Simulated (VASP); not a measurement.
# WSeS in VASP: settings compared

One slab, WSeS, is run at these levels: PBE, PBEsol; tasks: relaxation of cell and atoms.

Everything below comes from runs of VASP 6.6.1. Logs are shortened: lines on timing, memory, paths and dates and some standing lists are left out, and cuts for length are marked.

### Step 1. The structure

The cell holds a slab with vacuum, 3 atoms: a = 3.538 Å, b = 3.538 Å, c = 21.321 Å, α = 90.00°, β = 90.00°, γ = 120.00°.

The cell was built by a generator and needn't be a form met in nature.

### Step 2. Relaxation of cell and atoms, PBE

Contents of INCAR:

```
SYSTEM = WSeS
ALGO = Normal
EDIFF = 1E-6
EDIFFG = -0.01
ENCUT = 600
GGA = PE
IBRION = 2
ISIF = 3
ISMEAR = 0
LASPH = .TRUE.
LATTICE_CONSTRAINTS = .TRUE. .TRUE. .FALSE.
LCHARG = .FALSE.
LREAL = .FALSE.
LWAVE = .FALSE.
NELM = 80
NSW = 90
PREC = Accurate
SIGMA = 0.03
```

Contents of KPOINTS:

```
k-points
0
G
  12 12 1
  0 0 0
```

Contents of POSCAR:

```
WSeS
1.0
    3.5375667200      0.0000000000      0.0000000000
   -1.7687833600      3.0636226500      0.0000000000
    0.0000000000      0.0000000000     21.3211447300
W S Se
1 1 1
Direct
    0.0000000000      0.0000000000      0.5000000000
    0.3333333300      0.6666666700      0.5778838300
    0.3333333300      0.6666666700      0.4221161700
```

Potentials or basis: VASP PAW PBE potentials, release 64 (W_sv, S, Se).

Run with:

```
> cat potpaw_PBE.64/W_sv/POTCAR potpaw_PBE.64/S/POTCAR potpaw_PBE.64/Se/POTCAR > POTCAR
> mpirun -np 1 vasp_std > vasp.out
```

OUTCAR:

```text
SYSTEM = WSeS
   EDIFF = 1E-6
   EDIFFG = -0.01
   ENCUT = 600
   GGA = PE
   IBRION = 2
   ISIF = 3
   ISMEAR = 0
   LASPH = .TRUE.
   LREAL = .FALSE.
   NELM = 80
   NSW = 90
   PREC = Accurate

 ion  position               nearest neighbor table
   1  0.000  0.000  0.500-   2 2.63   3 2.63   2 2.63   3 2.63   2 2.63   3 2.63
   2  0.333  0.667  0.578-   1 2.63   1 2.63   1 2.63
   3  0.333  0.667  0.422-   1 2.63   1 2.63   1 2.63

  LATTYP: Found a hexagonal cell.
 ALAT       =     3.5375667200
 C/A-ratio  =     6.0270650471

  Lattice vectors:

 A1 = (   3.5375667200,   0.0000000000,   0.0000000000)
 A2 = (  -1.7687833600,   3.0636226500,   0.0000000000)
 A3 = (   0.0000000000,   0.0000000000,  21.3211447300)

Analysis of symmetry for initial positions (statically):
=====================================================================
 Subroutine PRICEL returns:
 Original cell was already a primitive cell.

 Routine SETGRP: Setting up the symmetry group for a
 hexagonal supercell.

 Subroutine GETGRP returns: Found  6 space group operations
 (whereof  6 operations were pure point group operations)
 out of a pool of 24 trial point group operations.

The static configuration has the point symmetry C_3v.

Analysis of symmetry for dynamics (positions and initial velocities):
=====================================================================
 Subroutine PRICEL returns:
 Original cell was already a primitive cell.

 Routine SETGRP: Setting up the symmetry group for a
 hexagonal supercell.

 Subroutine GETGRP returns: Found  6 space group operations
 (whereof  6 operations were pure point group operations)
 out of a pool of 24 trial point group operations.

The dynamic configuration has the point symmetry C_3v.

 Subroutine INISYM returns: Found  6 space group operations
 (whereof  6 operations are pure point group operations),
 and found     1 'primitive' translations

----------------------------------------------------------------------------------------

                                     Primitive cell

  volume of cell :     231.0737

  direct lattice vectors                    reciprocal lattice vectors
     3.537566720  0.000000000  0.000000000     0.282680181  0.163205478  0.000000000
    -1.768783360  3.063622650  0.000000000     0.000000000  0.326410957  0.000000000
     0.000000000  0.000000000 21.321144730     0.000000000  0.000000000  0.046901797

[... 82 lines left out ...]
   NSW    =     90    number of steps for IOM
   IBRION =      2    ionic relax: 0-MD 1-quasi-New 2-CG
   NFREE  =      1    steps in history (QN), initial steepest desc. (CG)
   ISIF   =      3    stress and relaxation
   ISYM   =      2    0-nonsym 1-usesym 2-fastsym
   POTIM  = 0.5000    time-step for ionic-motion
   TEBEG  =    0.0;   TEEND  =   0.0 temperature during run
   PSTRESS=    0.0 pullay stress
   NELECT =      26.0000    total number of electrons
   NUPDOWN=      -1.0000    fix difference up-down
   EMIN   =  10.00;   EMAX   =-10.00  energy-range for DOS
   EFERMI =   0.00;   METHOD = LEGACY
   ISMEAR =     0;   SIGMA  =   0.03  broadening in eV -4-tet -1-fermi 0-gaus
   EFERMI_NEDOS =   21; number of points for ismear=-14 and -15
   IALGO  =     38    algorithm
   IMIX   =      4    mixing-type and parameters
     AMIX     =   0.40;   BMIX     =  1.00
     AMIX_MAG =   1.60;   BMIX_MAG =  1.00
  volume/ion in A,a.u.               =      77.02       519.79
  Fermi-wavevector in a.u.,A,eV,Ry     =   0.790343  1.493532  8.498779  0.624643
  Thomas-Fermi vector in A             =   1.895666
   LORBIT       =      0    0 simple, 1 ext, 2 COOP (PROOUT), +10 PAW based schemes
   GGA     = PE    functional components
   LHFCALC =     F    Hartree Fock is set to
   AEXX    =    0.0000 exact exchange contribution
   IVDW    =     0    specifies the selected vdW correction
   LEPSILON=     F    determine dielectric tensor
   LRPA    =     F    only Hartree local field effects (RPA)
 conjugate gradient relaxation of ions
 non-spin polarized calculation
 Gauss-broadening in eV      SIGMA  =   0.03
  energy-cutoff  :      600.00
  volume of cell :      231.07
 maximum number of plane-waves:      7755
   NGX = 15   NGY = 15   NGZ = 85

--------------------------------------- Ionic step        1  -------------------------------------------

 number of electron      25.9999997 magnetization

 Free energy of the ion-electron system (eV)
  ---------------------------------------------------
  ext. energy  EPLUGINS =         0.00000000
  ---------------------------------------------------
  free energy    TOTEN  =       -21.72581612 eV

  energy without entropy =      -21.72581612  energy(sigma->0) =      -21.72581612

------------------------ aborting loop because EDIFF is reached ----------------------------------------

  FORCE on cell =-STRESS in cart. coord.  units (eV):
  Direction    XX          YY          ZZ          XY          YZ          ZX
  --------------------------------------------------------------------------------------
  -------------------------------------------------------------------------------------
  Total       -8.0963853     -8.0963853     -5.7730818     -0.0000000      0.0000000     -0.0000000
  in kB      -56.1372742    -56.1372743    -40.0283662     -0.0000000      0.0000000     -0.0000000
  external PRESSURE =     -50.7676383 kB  Pullay stress =       0.0000000 kB
[... 92 lines left out ...]
  FREE ENERGIE OF THE ION-ELECTRON SYSTEM (eV)
  ---------------------------------------------------
  free  energy   TOTEN  =       -22.6117036690 eV

  energy  without entropy=      -22.6117036690  energy(sigma->0) =      -22.61170367

[... ionic steps 4 to 7 ...]

--------------------------------------- Ionic step        8  -------------------------------------------

 number of electron      25.9999999 magnetization

------------------------ aborting loop because EDIFF is reached ----------------------------------------
[... 69 lines left out ...]
--------------------------------------- Ionic step       10  -------------------------------------------

 number of electron      25.9999999 magnetization

 Free energy of the ion-electron system (eV)
  ---------------------------------------------------
  ext. energy  EPLUGINS =         0.00000000
  ---------------------------------------------------
  free energy    TOTEN  =       -22.62049174 eV

  energy without entropy =      -22.62049174  energy(sigma->0) =      -22.62049174

 E-fermi :  -1.7733     XC(G=0):  -3.6924

 val. band max:       -1.9764892018   @ k =   0.3333   0.3333   0.0000
 cond. band min:      -0.2820355715   @ k =   0.3333   0.3333   0.0000
 fundamental gap:      1.6944536303
 Fermi energy:        -1.7732883603

 k-point     1 :       0.0000    0.0000    0.0000
  band No.  band energies     occupation
      1     -76.0139      2.00000
      2     -40.2392      2.00000
      3     -40.1136      2.00000
      4     -40.1136      2.00000
      5     -16.6942      2.00000
      6     -15.2152      2.00000
[... 399 lines left out ...]
  FREE ENERGIE OF THE ION-ELECTRON SYSTEM (eV)
  ---------------------------------------------------
  free  energy   TOTEN  =       -22.6204917437 eV

  energy  without entropy=      -22.6204917437  energy(sigma->0) =      -22.62049174

 reached required accuracy - stopping structural energy minimisation
```

OSZICAR:

```text
N       E                     dE             d eps       ncg     rms          rms(c)
DAV:   1     0.182583505009E+03    0.18258E+03   -0.13729E+04   798   0.132E+03
DAV:   2    -0.493073531058E+01   -0.18751E+03   -0.18365E+03   837   0.255E+02
DAV:   3    -0.231435108381E+02   -0.18213E+02   -0.18165E+02   911   0.774E+01
[... 112 lines left out ...]
DAV:   3    -0.226205114914E+02    0.10133E-03   -0.41206E-04   734   0.115E-01    0.322E-02
DAV:   4    -0.226204963989E+02    0.15092E-04   -0.71009E-05   711   0.650E-02    0.257E-02
DAV:   5    -0.226204932315E+02    0.31674E-05   -0.99619E-06   839   0.261E-02    0.188E-02
DAV:   6    -0.226204916585E+02    0.15731E-05   -0.56979E-06   795   0.147E-02    0.329E-03
DAV:   7    -0.226204917437E+02   -0.85268E-07   -0.53110E-07   324   0.655E-03
  10 F= -.22620492E+02 E0= -.22620492E+02  d E =-.187305E-03
```

Wall time 6.8 min (1 thread of Intel Xeon Platinum 8488C (Sapphire Rapids), shared host); peak memory 0.48 GiB.

Results:

```yaml
Free_energy: -22.6205 eV
Relaxed_volume: 65.15 Å³/atom
Relaxed_cell: a = 3.254 Å, b = 3.254 Å, c = 21.321 Å, α = 90.00°, β = 90.00°, γ = 120.00°
Space_group_after_relaxing_to_0.05_Å: P3m1 (No. 156)
Energy_gained_by_relaxing: 298.2 meV/atom
Ionic_steps: 10
Largest_force_after_relaxing: 0.008 eV/Å
Band_gap_on_the_k_mesh: 1.69 eV, direct
```

Forces in eV/Å, atoms in the order of the input:
```
W    0.000  0.000  0.008
S    0.000  0.000 -0.003
Se   0.000  0.000 -0.005
```

The path:
```tsv
step	energy change (eV)	largest force (eV/Å)	pressure (GPa)	volume (Å³)
1	0.0000	2.5533	-5.08	231.07
2	-0.2863	3.2551	7.95	174.82
3	-0.8859	0.5798	0.10	196.99
4	-0.8863	0.5426	0.27	196.33
5	-0.8887	0.5537	-0.03	196.39
6	-0.8931	0.1719	0.09	196.36
7	-0.8943	0.0435	-0.03	196.13
8	-0.8945	0.0185	-0.09	196.01
9	-0.8946	0.0113	0.06	195.13
10	-0.8947	0.0079	0.00	195.46
```

Final structure:
```
W S Se
1.0
     3.25354    0.00000    0.00000
    -1.62677    2.81765    0.00000
     0.00000    0.00000   21.32114
W S Se
1 1 1
Cartesian
  0.0000 0.0000 10.7200
  0.0000 1.8784 12.2566
  0.0000 1.8784 9.0051
```

Caveat: the volume moved by over 15 % at a fixed basis, so the end points are rough; spin-orbit coupling is left out, which moves the levels of the heavy elements.

### Step 3. Relaxation of cell and atoms, PBE

This run uses another cell than the first one, of 65.15 Å³/atom, 0.846 times its volume.

Edit INCAR of step 2 so:

```diff
@@ -2,4 +2,4 @@
 ALGO = Normal
-EDIFF = 1E-6
-EDIFFG = -0.01
+EDIFF = 1E-7
+EDIFFG = -0.005
 ENCUT = 600
```

KPOINTS is that of step 2.

Contents of POSCAR:

```
WSeS                                    
1.0
    3.2535428707      0.0000000000      0.0000000000
   -1.6267714353      2.8176507805      0.0000000000
    0.0000000000      0.0000000000     21.3211447300
  W               S               Se            
     1     1     1
Direct
     0.0000000000000000    0.0000000000000000    0.5027888781947494
     0.3333333300000021    0.6666666699999979    0.5748578596507181
     0.3333333300000021    0.6666666699999979    0.4223532621545326
```

Potentials or basis: VASP PAW PBE potentials, release 64 (W_sv, S, Se).

Run with:

```
> cat potpaw_PBE.64/W_sv/POTCAR potpaw_PBE.64/S/POTCAR potpaw_PBE.64/Se/POTCAR > POTCAR
> mpirun -np 1 vasp_std > vasp.out
```

Run time: 2.4 min. Hardware: 1 thread of Intel Xeon Platinum 8488C (Sapphire Rapids), shared host; peak memory 0.45 GiB.

It converged, with:

| Quantity | Value |
| --- | --- |
| Free energy | -22.6198 eV |
| Energy gained by relaxing | 0.0 meV/atom |
| Ionic steps | 3 |
| Band gap on the k mesh | 1.69 eV, direct |

Final structure:
```
W S Se
1.0
     3.25357    0.00000    0.00000
    -1.62678    2.81767    0.00000
     0.00000    0.00000   21.32114
W S Se
1 1 1
Direct
  0.00000 0.00000 0.50280
  0.33333 0.66667 0.57485
  0.33333 0.66667 0.42235
```

Levels at points of the mesh, in eV from the valence-band top:
| k point | band 11 | band 12 | band 13 | band 14 | band 15 | band 16 |
| --- | --- | --- | --- | --- | --- | --- |
| (0.00, 0.00, 0.00) | -1.27 | -1.27 | -0.06 | 2.89 | 2.89 | 3.14 |
| (0.50, 0.00, 0.00) | -2.12 | -1.03 | -0.90 | 2.61 | 2.95 | 3.82 |

Caveat: spin-orbit coupling is left out, which moves the levels of the heavy elements. A hybrid or GW would open this gap; PBE tends to underestimate it.

### Step 4. Relaxation of cell and atoms, PBE

Contents of INCAR:

```
  PREC = Accurate
  ENCUT = 600
  EDIFF = 1E-6
  ISMEAR = 0
  SIGMA = 0.03
  LREAL = False
  LASPH = True
  NELM = 80
  ALGO = Normal
  ISIF = 3
  LWAVE = False
  LCHARG = False
  GGA = PE
  IBRION = 2
  NSW = 90
  EDIFFG = -0.01
  LATTICE_CONSTRAINTS = .TRUE. .TRUE. .FALSE.
```

Contents of KPOINTS:

```
regular mesh
0
Gamma
  12 12 1
```

Contents of POSCAR:

```
WSeS
1.0
    3.5375667200      0.0000000000      0.0000000000
   -1.7687833600      3.0636226500      0.0000000000
    0.0000000000      0.0000000000     21.3211447300
W S Se
1 1 1
Direct
    0.0000000000      0.0000000000      0.5000000000
    0.3333333300      0.6666666700      0.5778838300
    0.3333333300      0.6666666700      0.4221161700
```

Potentials or basis: VASP PAW PBE potentials, release 64 (W_sv, S, Se).

Run with:

```
> cat potpaw_PBE.64/W_sv/POTCAR potpaw_PBE.64/S/POTCAR potpaw_PBE.64/Se/POTCAR > POTCAR
> mpirun -np 1 vasp_std > vasp.out
```

OUTCAR:

```text
PREC = Accurate
   ENCUT = 600
   EDIFF = 1E-6
   ISMEAR = 0
   LREAL = False
   LASPH = True
   NELM = 80
   ISIF = 3
   GGA = PE
   IBRION = 2
   NSW = 90
   EDIFFG = -0.01

 ion  position               nearest neighbor table
   1  0.000  0.000  0.500-   2 2.63   3 2.63   2 2.63   3 2.63   2 2.63   3 2.63
   2  0.333  0.667  0.578-   1 2.63   1 2.63   1 2.63
   3  0.333  0.667  0.422-   1 2.63   1 2.63   1 2.63

  LATTYP: Found a hexagonal cell.
 ALAT       =     3.5375667200
 C/A-ratio  =     6.0270650471

  Lattice vectors:

 A1 = (   3.5375667200,   0.0000000000,   0.0000000000)
 A2 = (  -1.7687833600,   3.0636226500,   0.0000000000)
 A3 = (   0.0000000000,   0.0000000000,  21.3211447300)

Analysis of symmetry for initial positions (statically):
[... 278 lines left out ...]
  energy  without entropy=      -22.6117036690  energy(sigma->0) =      -22.61170367

[... ionic steps 4 to 7 ...]

--------------------------------------- Ionic step        8  -------------------------------------------

 number of electron      25.9999999 magnetization

------------------------ aborting loop because EDIFF is reached ----------------------------------------
[... 69 lines left out ...]
--------------------------------------- Ionic step       10  -------------------------------------------

 number of electron      25.9999999 magnetization

 Free energy of the ion-electron system (eV)
  ---------------------------------------------------
  ext. energy  EPLUGINS =         0.00000000
  ---------------------------------------------------
  free energy    TOTEN  =       -22.62049174 eV

  energy without entropy =      -22.62049174  energy(sigma->0) =      -22.62049174

 E-fermi :  -1.7733     XC(G=0):  -3.6924

 val. band max:       -1.9764892018   @ k =   0.3333   0.3333   0.0000
 cond. band min:      -0.2820355715   @ k =   0.3333   0.3333   0.0000
 fundamental gap:      1.6944536303
 Fermi energy:        -1.7732883603

 k-point     1 :       0.0000    0.0000    0.0000
  band No.  band energies     occupation
      1     -76.0139      2.00000
      2     -40.2392      2.00000
      3     -40.1136      2.00000
      4     -40.1136      2.00000
      5     -16.6942      2.00000
      6     -15.2152      2.00000
[... 399 lines left out ...]
  FREE ENERGIE OF THE ION-ELECTRON SYSTEM (eV)
  ---------------------------------------------------
  free  energy   TOTEN  =       -22.6204917437 eV

  energy  without entropy=      -22.6204917437  energy(sigma->0) =      -22.62049174

 reached required accuracy - stopping structural energy minimisation
```

CONTCAR:

```text
WSeS
   1.00000000000000
     3.2535428706654725    0.0000000000000000    0.0000000000000000
    -1.6267714353327363    2.8176507805000557    0.0000000000000000
     0.0000000000000000    0.0000000000000000   21.3211447300000003
  W               S               Se
     1     1     1
Direct
     0.0000000000000000    0.0000000000000000    0.5027888781947494
     0.3333333300000021    0.6666666699999979    0.5748578596507181
     0.3333333300000021    0.6666666699999979    0.4223532621545326

  0.00000000E+00  0.00000000E+00  0.00000000E+00
  0.00000000E+00  0.00000000E+00  0.00000000E+00
  0.00000000E+00  0.00000000E+00  0.00000000E+00
```

Run time: 7.2 min. Hardware: 1 thread of Intel Xeon Platinum 8488C (Sapphire Rapids), shared host; peak memory 0.48 GiB.

Results:

* Free energy: -22.6205 eV
* Relaxed volume: 65.15 Å³/atom
* Relaxed cell: a = 3.254 Å, b = 3.254 Å, c = 21.321 Å, α = 90.00°, β = 90.00°, γ = 120.00°
* Space group after relaxing (to 0.05 Å): P3m1 (No. 156)
* Energy gained by relaxing: 298.2 meV/atom
* Ionic steps: 10
* Largest force after relaxing: 0.008 eV/Å
* Band gap on the k mesh: 1.69 eV, direct

Forces on the atoms (eV/Å):
```
W    0.000  0.000  0.008
S    0.000  0.000 -0.003
Se   0.000  0.000 -0.005
```

Step by step:
| step | energy change (eV) | largest force (eV/Å) | pressure (GPa) | volume (Å³) |
| --- | --- | --- | --- | --- |
| 1 | 0.0000 | 2.5533 | -5.08 | 231.07 |
| 2 | -0.2863 | 3.2551 | 7.95 | 174.82 |
| 3 | -0.8859 | 0.5798 | 0.10 | 196.99 |
| 4 | -0.8863 | 0.5426 | 0.27 | 196.33 |
| 5 | -0.8887 | 0.5537 | -0.03 | 196.39 |
| 6 | -0.8931 | 0.1719 | 0.09 | 196.36 |
| 7 | -0.8943 | 0.0435 | -0.03 | 196.13 |
| 8 | -0.8945 | 0.0185 | -0.09 | 196.01 |
| 9 | -0.8946 | 0.0113 | 0.06 | 195.13 |
| 10 | -0.8947 | 0.0079 | 0.00 | 195.46 |

Final structure:
```xyz
3
Lattice="3.2535 0.0000 0.0000 -1.6268 2.8177 0.0000 0.0000 0.0000 21.3211" Properties=species:S:1:pos:R:3 pbc="T T T"
W     0.0000    0.0000   10.7200
S     0.0000    1.8784   12.2566
Se    0.0000    1.8784    9.0051
```

Caveat: the volume moved by over 15 % at a fixed basis, so the end points are rough; spin-orbit coupling is left out, which moves the levels of the heavy elements. As with any semilocal functional, this PBE gap is likely too small.

[end of part 1 of 2]
